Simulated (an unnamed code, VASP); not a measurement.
# Li (110) in two plane-wave programs, part 2 of 2

Aim: how closely do two programs agree when they are given the same cell, functional and k mesh? The cell is taken from a series of runs on this material, whose earlier steps may have relaxed, scaled, displaced or heated it; both programs get it as it stands.

VASP 6.6.1 and the unnamed code.

So far: The starting structure; VASP: single point, HSE06.

### Step 3. The unnamed code: single point, HSE06

Level of this step: the unnamed code beside VASP: Kohn-Sham DFT, plane waves, HSE06 (unnamed code).

The unnamed code runs on its default PAW (the set named soft_2) files.

The same cell, functional, mesh and smearing now go to the unnamed code, which takes its cutoff from its data sets.

File input.yaml:

```yaml
crystal:
  lattice:
    - [3.0224286592, 0.0, 0.0]
    - [-1.0074762197, 2.8495730674, 0.0]
    - [0.0, 0.0, 22.8712106654]
  atoms:
    - { symbol: Li, position: [0.0, 0.0, 0.2842000843] }
    - { symbol: Li, position: [0.5, 0.5, 0.3921000422] }
    - { symbol: Li, position: [0.0, 0.0, 0.5] }
    - { symbol: Li, position: [0.5, 0.5, 0.6078999578] }
    - { symbol: Li, position: [0.0, 0.0, 0.7157999157] }
hamiltonian:
  xc: hse06
kpoints:
  mp_grid: { grid: [8, 8, 1] }
scf:
  occupations: { method: fermi_dirac, width: 0.1 }
  convergence: { dr2_threshold: 1.0e-09 }
efield:
  axis: 3
  dipole_correction: true
output:
  write_potential: true
  write_density: true
  volumetric_format: npy
```

Run with:

```sh
$ dft run input.yaml --threads 2 --pin off --max-ram 4096MiB --backend cpu --events-out ev --progress --plain --runs-dir out
```

Numbers of over 12 decimals in the logs are rounded to 6 here.

Log:

```text
Engine: dft, aarch64-unknown-linux-gnu
Pseudopotentials: kind: paw
Pseudopotential: Li, paw, valence charge 3, recommended cutoff 420 eV (normal), Li.paw
Functional definition: HSE06
  parameter a = 0.25
  parameter omega = 0.11/bohr
  exchange = pbe_x - a*pbe_x_sr(omega) + a*exact_x_sr(omega)
  correlation = pbe_c
Crystal: 5 atoms, lattice volume = 196.981 Å³
Basis set: ecut = 420 eV, 3789 PW (Γ)
Bands: 13, of which v1, the nominal top of the filled ones, is band 8 counted from 1 (7 counted from 0)
Symmetry: 4 space group operations
k-points: 21 of 64
Non-local potential: Li, projectors of the file, l = 0: 3, l = 1: 2, l = 2: 1
PAW form: soft (Blöchl's): semilocal exchange-correlation on the pseudo side does not see the compensation charge
PAW one-centre angular grid: Li, 110 points (default); XC on 96 Gauss nodes
Initial density: superposition of atomic densities (neutral atoms: chi_scale 0, normalization atom), corrected by the library's trained network
Initial wavefunctions: pseudopotential atomic-orbital guess
Functional: x = pbe(κ = 0.804, μ = 0.219515), c = pbe(β = 0.066725), warm-up for x = pbe(κ = 0.804, μ = 0.219515) + 0.25 (exact − pbe) at short range (hse, ω = 0.207870 Å⁻¹), c = pbe(β = 0.066725); HSE06 as pw.x's `hse` composes it (authors' and Libxc's form: `xc: wpbeh`)
SCF iter   1: F=—  HF=-1022.931943 eV  |F-HF|=—  |Δ(HF+E_count)|=         —  Δρ=4.07e-4  dr2=1.36e-3  ethr=1.77e-3  p=0.000 e·Å  D=1.92e-14 V/Å  ΔV_dip=-0.00 eV  dr2_dipole=1.24e-10  V_vac-E_F(+/−)=3.22/3.22 eV  ⟨swp⟩=12.0  Hψ=1700  notcnv=0  reapply=3
efield: sawtooth ramp at fractional position 0.9500 (placed from the atoms, in the widest stretch of the axis that holds none; the zero of the levels goes with the place), width 0.1000; the density the first Hamiltonian is built on has a dipole p = 0.000 e·Å; the dipole correction subtracts the counter field D = 1.92e-14 V/Å, which shifts the + side's vacuum level by -0.00 eV against the − side's; the planar-averaged density in the ramp window peaks in size at 8.9e-5 e/Å³
preconditioner: auto → none  [metal: Δε(μ)=0.022 eV  Ē_g=3.634 eV  σ=0.100 eV  W_gap=0.06  n_scr=12 (ndim 8)  ℏωp=5.9 eV  f_vac=0.368  D(μ)=2.87/eV (n_scr^D=10)  sad-step TF]
SCF iter   2: F=—  HF=-1022.932195 eV  |F-HF|=—  |Δ(HF+E_count)|=   2.52e-4  Δρ=2.56e-4  dr2=7.02e-4  ethr=9.04e-6  p=-0.000 e·Å  D=-4.34e-7 V/Å  ΔV_dip=0.00 eV  dr2_dipole=8.04e-10  V_vac-E_F(+/−)=3.22/3.22 eV  ⟨swp⟩=3.9  Hψ=590  notcnv=0  κ⁻¹=1.0e0(r=1)
SCF iter   3: F=—  HF=-1022.932601 eV  |F-HF|=—  |Δ(HF+E_count)|=   4.06e-4  Δρ=3.33e-4  dr2=8.71e-3  ethr=4.68e-6  p=0.000 e·Å  D=2.14e-5 V/Å  ΔV_dip=-0.00 eV  dr2_dipole=1.37e-6  V_vac-E_F(+/−)=3.31/3.31 eV  ⟨swp⟩=3.2  Hψ=522  notcnv=0  κ⁻¹=1.8e-2(r=2)
SCF iter   4: F=—  HF=-1022.932232 eV  |F-HF|=—  |Δ(HF+E_count)|=   3.69e-4  Δρ=5.91e-5  dr2=2.47e-4  ethr=4.68e-6  p=-0.000 e·Å  D=-2.48e-4 V/Å  ΔV_dip=0.01 eV  dr2_dipole=2.18e-4  V_vac-E_F(+/−)=3.27/3.27 eV  ⟨swp⟩=2.5  Hψ=492  notcnv=0  κ⁻¹=4.9e-3(r=3)
SCF iter   5: F=—  HF=-1022.932260 eV  |F-HF|=—  |Δ(HF+E_count)|=   2.76e-5  Δρ=9.83e-5  dr2=1.41e-3  ethr=1.65e-6  p=0.001 e·Å  D=6.07e-4 V/Å  ΔV_dip=-0.01 eV  dr2_dipole=1.32e-3  V_vac-E_F(+/−)=3.26/3.28 eV  ⟨swp⟩=2.1  Hψ=464  notcnv=0  κ⁻¹=3.8e-4(r=4)
iter 6 solved again at ethr=6.06e-8 eV; its pass at ethr=1.65e-6 eV (dr2=9.10e-6 eV) is discarded
SCF iter   6: F=—  HF=-1022.932242 eV  |F-HF|=—  |Δ(HF+E_count)|=   1.80e-5  Δρ=2.61e-5  dr2=9.43e-6  ethr=6.06e-8  p=-0.000 e·Å  D=-1.75e-5 V/Å  ΔV_dip=0.00 eV  dr2_dipole=1.20e-7  V_vac-E_F(+/−)=3.28/3.28 eV  ⟨swp⟩=3.0  Hψ=965  notcnv=0  κ⁻¹=2.2e-4(r=5)
SCF iter   7: F=—  HF=-1022.932267 eV  |F-HF|=—  |Δ(HF+E_count)|=   2.48e-5  Δρ=8.55e-6  dr2=1.52e-6  ethr=6.06e-8  p=0.000 e·Å  D=4.51e-5 V/Å  ΔV_dip=-0.00 eV  dr2_dipole=4.76e-8  V_vac-E_F(+/−)=3.28/3.28 eV  ⟨swp⟩=3.5  Hψ=541  notcnv=0  defer=1  κ⁻¹=8.3e-5(r=6)
SCF iter   8: F=—  HF=-1022.932268 eV  |F-HF|=—  |Δ(HF+E_count)|=   1.32e-6  Δρ=7.38e-6  dr2=1.29e-6  ethr=1.01e-8  p=-0.000 e·Å  D=-4.45e-5 V/Å  ΔV_dip=0.00 eV  dr2_dipole=7.34e-8  V_vac-E_F(+/−)=3.28/3.28 eV  ⟨swp⟩=3.1  Hψ=505  notcnv=0  κ⁻¹=2.3e-5(r=7)
SCF iter   9: F=—  HF=-1022.932269 eV  |F-HF|=—  |Δ(HF+E_count)|=   4.20e-7  Δρ=2.56e-6  dr2=1.88e-8  ethr=8.58e-9  p=0.000 e·Å  D=9.11e-7 V/Å  ΔV_dip=-0.00 eV  dr2_dipole=1.75e-10  V_vac-E_F(+/−)=3.29/3.29 eV  ⟨swp⟩=2.7  Hψ=479  notcnv=0  κ⁻¹=8.0e-7(r=8)
SCF iter  10: F=—  HF=-1022.932269 eV  |F-HF|=—  |Δ(HF+E_count)|=   5.79e-8  Δρ=8.67e-7  dr2=1.40e-9  ethr=1.26e-10  p=-0.000 e·Å  D=-7.77e-7 V/Å  ΔV_dip=0.00 eV  dr2_dipole=2.97e-12  V_vac-E_F(+/−)=3.29/3.29 eV  ⟨swp⟩=4.3  Hψ=686  notcnv=0  κ⁻¹=5.3e-8(r=8)
[...]
WARN: efield: at this solve's end the planar-averaged density reaches 6.81e-5 e/Å³ inside the ramp window [0.9063, 0.0937] (bound 1e-5 e/Å³); the window's nearer edge stands 4.36 Å from this solve's nearest atom along the axis. Its work functions, free energy, forces, stress, dipole, levels and responses can be off, and this figure does not tell by how much. A short vacuum, a low `basis.ecutwfc` or `basis.ecutrho_ratio` and negative occupations (`scf.occupations.method`) can put density there. See the manual's quickstart, § The vacuum guard
[...]
SCF iter   1: F=—  HF=-1023.189620 eV  |F-HF|=—  |Δ(HF+E_count)|=         —  Δρ=4.90e-6  dr2=2.91e-7  ethr=1.84e-7  p=0.000 e·Å  D=6.77e-6 V/Å  ΔV_dip=-0.00 eV  dr2_dipole=2.63e-7  V_vac-E_F(+/−)=3.24/3.24 eV  ⟨swp⟩=9.1  Hψ=980  notcnv=0
efield: sawtooth ramp at fractional position 0.9500 (kept from the solve that this one continues, or follows in the run), width 0.1000; the density the first Hamiltonian is built on has a dipole p = 0.000 e·Å; the dipole correction subtracts the counter field D = 6.77e-6 V/Å, which shifts the + side's vacuum level by -0.00 eV against the − side's; the planar-averaged density in the ramp window peaks in size at 6.8e-5 e/Å³
preconditioner: auto → none  [metal: Δε(μ)=0.020 eV  Ē_g=4.146 eV  σ=0.100 eV  W_gap=0.05  n_scr=12 (ndim 8)  ℏωp=5.9 eV  f_vac=0.362  D(μ)=2.49/eV (n_scr^D=10)]
SCF iter   2: F=—  HF=-1023.189628 eV  |F-HF|=—  |Δ(HF+E_count)|=   8.29e-6  Δρ=3.97e-5  dr2=2.92e-4  ethr=1.92e-9  p=-0.000 e·Å  D=-3.41e-4 V/Å  ΔV_dip=0.01 eV  dr2_dipole=2.76e-4  V_vac-E_F(+/−)=3.24/3.23 eV  ⟨swp⟩=3.5  Hψ=555  notcnv=0  κ⁻¹=1.0e0(r=1)
SCF iter   3: F=—  HF=-1023.189620 eV  |F-HF|=—  |Δ(HF+E_count)|=   8.25e-6  Δρ=3.38e-6  dr2=1.77e-7  ethr=1.92e-9  p=-0.000 e·Å  D=-9.06e-6 V/Å  ΔV_dip=0.00 eV  dr2_dipole=4.87e-8  V_vac-E_F(+/−)=3.24/3.24 eV  ⟨swp⟩=3.6  Hψ=534  notcnv=0  defer=1  κ⁻¹=9.0e-5(r=2)
SCF iter   4: F=—  HF=-1023.189620 eV  |F-HF|=—  |Δ(HF+E_count)|=   7.10e-9  Δρ=2.94e-6  dr2=1.04e-7  ethr=1.16e-9  p=-0.000 e·Å  D=-4.76e-6 V/Å  ΔV_dip=0.00 eV  dr2_dipole=3.87e-8  V_vac-E_F(+/−)=3.24/3.24 eV  ⟨swp⟩=2.0  Hψ=461  notcnv=0  defer=1  κ⁻¹=1.1e-5(r=3)
SCF iter   5: F=—  HF=-1023.189620 eV  |F-HF|=—  |Δ(HF+E_count)|=   5.80e-9  Δρ=2.03e-6  dr2=2.09e-8  ethr=6.82e-10  p=0.000 e·Å  D=3.08e-6 V/Å  ΔV_dip=-0.00 eV  dr2_dipole=2.90e-9  V_vac-E_F(+/−)=3.24/3.24 eV  ⟨swp⟩=2.0  Hψ=461  notcnv=0  defer=1  κ⁻¹=4.2e-6(r=4)
SCF iter   6: F=—  HF=-1023.189620 eV  |F-HF|=—  |Δ(HF+E_count)|=   1.24e-9  Δρ=9.45e-7  dr2=5.73e-9  ethr=1.36e-10  p=-0.000 e·Å  D=-2.14e-6 V/Å  ΔV_dip=0.00 eV  dr2_dipole=3.59e-10  V_vac-E_F(+/−)=3.24/3.24 eV  ⟨swp⟩=2.2  Hψ=466  notcnv=0  defer=1  κ⁻¹=3.3e-6(r=5)
SCF iter   7: F=—  HF=-1023.189620 eV  |F-HF|=—  |Δ(HF+E_count)|=  5.03e-10  Δρ=3.02e-7  dr2=2.96e-9  ethr=3.65e-11  p=0.000 e·Å  D=1.67e-6 V/Å  ΔV_dip=-0.00 eV  dr2_dipole=2.95e-9  V_vac-E_F(+/−)=3.24/3.24 eV  ⟨swp⟩=2.2  Hψ=464  notcnv=0  defer=1  κ⁻¹=3.3e-7(r=6)
iter 8 solved again at ethr=1.00e-12 eV; its pass at ethr=1.95e-11 eV (dr2=5.30e-11 eV) is discarded
SCF iter   8: F=-1023.189620 eV  HF=-1023.189620 eV  |F-HF|=4.87e-11  |Δ(HF+E_count)|=  2.03e-10  Δρ=6.81e-8  dr2=6.59e-11  ethr=1.00e-12  p=-0.000 e·Å  D=-1.24e-7 V/Å  ΔV_dip=0.00 eV  dr2_dipole=6.47e-13  V_vac-E_F(+/−)=3.24/3.24 eV  ⟨swp⟩=3.7  Hψ=995  notcnv=0
eigensolver tolerance schedule calibrated: the retry pair's looser diagonalisation under-reported the residual by θ = 0.16 (0.12/decade); ethr = c·dr2/N_el runs at the constant in force after the calibration composes with the one it found (an armed cap, an earlier calibration), c = 6.8e-2
SCF 3 converged in 8 iterations: F = -1023.189620 eV  dr2 = 6.59e-11
  greatest PAW one-centre occupation: 0.999 electrons in one spin orbital (limit 2), on the Li atom at site 4 (counted from 0), in its partial waves of l = 0
hybrid outer 2: dexx = +3.187e-8 eV, tail = 2.90e-9 eV, Δε = 5.99e-4 eV (about 1.46e-5 eV left of the loop's levels)
WARN: The output density's exchange-correlation potential varies sharply where the density is thin. Do not read a vacuum level from v_tot or v_xc, or from such a field of the output density. On a cell that repeats whose density bears no net charge and no dipole along the vacuum's axis use v_es (v_loc + v_h of the components); under efield.dipole_correction with no amplitude use v_es + v_field, which holds any externa [...]
hybrid SCF converged: 2 outer / 18 inner (+11 warm-up), last move |dexx| = 3.19e-8 eV, tail = 2.90e-9 eV
Stability not checked: this state was not tested for a lower state beside it, because the functional holds exact exchange (a hybrid, or Hartree-Fock), whose exchange loop this test does not read (fock_operator; see scf.lower_state_search)
Free energy (F): -1023.189620 eV
Frozen-core exchange: fock
Harris-Foulkes:  -1023.189620 eV  (|F-HF|=4.87e-11)
Internal energy: -1023.110578 eV  (E = F + TS)
E sigma→0 (E₀):  -1023.150099 eV
Entropy (-TS):   -0.079043 eV (-15.809 meV/atom)
Fermi energy:    -0.851004 eV
Dipole field:    D = 0.000001 V/Å  (p = 0.000001 e·Å, saw-weighted, corrected)
Work function:   Φ+ = 3.2365 eV   Φ− = 3.2366 eV
Levels:          The Fermi level and band energies are counted from a zero that moves with the ramp; work functions are not
Vacuum region:   at the solve's end the planar-averaged density reaches 6.81e-5 e/Å³ inside the ramp window [0.9063, 0.0937] (bound 1e-5 e/Å³)
--- Per-component energies (eV) ---
  E_band       = -525.760210
  E_kinetic    = 104.801374
  E_local      = -2640.227516  (includes V_loc(G=0)·N_el)
  E_nonlocal   = -166.439268
  E_hartree    = 1170.385267
  E_xc         = -41.205622
  E_vxc        = -52.247281  (∫ρ·V_xc dr)
  E_exx        = -55.023745  (= α·E_x^exact, valence–valence)
  E_paw        = -58.227920  (= ΣΔE_a)
  E_vpaw       = -2.371224  (= ΣTr[D̂ρ^β])
  E_aug_tail   = 0.000061  (compensation charges beyond the density's cutoff)
  E_efield     = 0.000000  (sawtooth field / dipole correction)
  E_vefield    = 0.000000  (∫n·V_field dr)
  E_ewald      = 662.826791
  E_smearing   = -0.079043  (= −TS)
  E_closure    = -0.000000  (closes the sum)
  Σ components = -1023.189620   (vs F -1023.189620, Δ=0.00e0)
--- Band table (eV; the first three rows and the last of 21) ---
  k-point 0: bands = [... 4 lower, -51.1246, -5.0285, -4.5663, -3.6906, -2.4733, -1.1245, -0.5029, 1.8398]
  k-point 1: bands = [... 4 lower, -51.1234, -4.7580, -4.2952, -3.4174, -2.1954, -0.8410, -0.1894, 2.0985]
  k-point 2: bands = [... 4 lower, -51.1207, -3.9447, -3.4852, -2.6136, -1.4004, -0.0432, 0.7376, 2.7332]
  k-point 20: bands = [... 4 lower, -51.1114, -0.3608, 0.1487, 1.0922, 2.3827, 2.5534, 2.8099, 3.3390]
  guard bands above this table: 1 of the run's 13 bands, where the rule asks 2: the bands that hold charge and the lowest empty level above them stay in the table. The solve was not asked for them (output.publish_guard_bands: true or output.eigenvalues: true publishes all)
```

Wall time 2.1 min (2 threads of Arm Neoverse N1, shared host); peak memory 3.3 GiB.

### Step 4. Differences

Known differences besides the potentials themselves: exact exchange at q = 0 is treated differently, which shows on coarse meshes; the cutoff is 420 eV in the unnamed code and 650 eV in VASP; VASP takes a coarser grid for exact exchange (PRECFOCK = Fast). Total energies have different zeros and are not compared.

Compared:

```tsv
quantity	unnamed code	VASP	difference
work function, lower of the two faces (eV)	3.24	3.23	+0.01
work function, higher of the two faces (eV)	3.24	3.23	+0.01
```

Where the cell holds vacuum, a pressure given here is an average over it and none of the material.

### Step 5. Outcome

```
difference in work function, higher of the two faces (single point, HSE06) : 0.0068 eV
```

In words: The difference in work function, higher of the two faces is 0.0068 eV (single point, HSE06). Such differences can come from data sets, numerical settings and the points named under the comparisons, not from the functional's error against experiment.

[Lines on the potential files, build, host, timing and source positions are cut from VASP's logs without a mark.]

[Logs are printed without paths, hosts, clocks, repeated set-up lines and the standing remarks that a program may print on its own settings, such as how far it seeks lower states.]

[Hosts, paths, dates, database ids (printed as entryN), source tags and the programs' standing remarks are cut or masked in the printed files.]

[VASP runs that did not converge can be left out without a line of their own.]
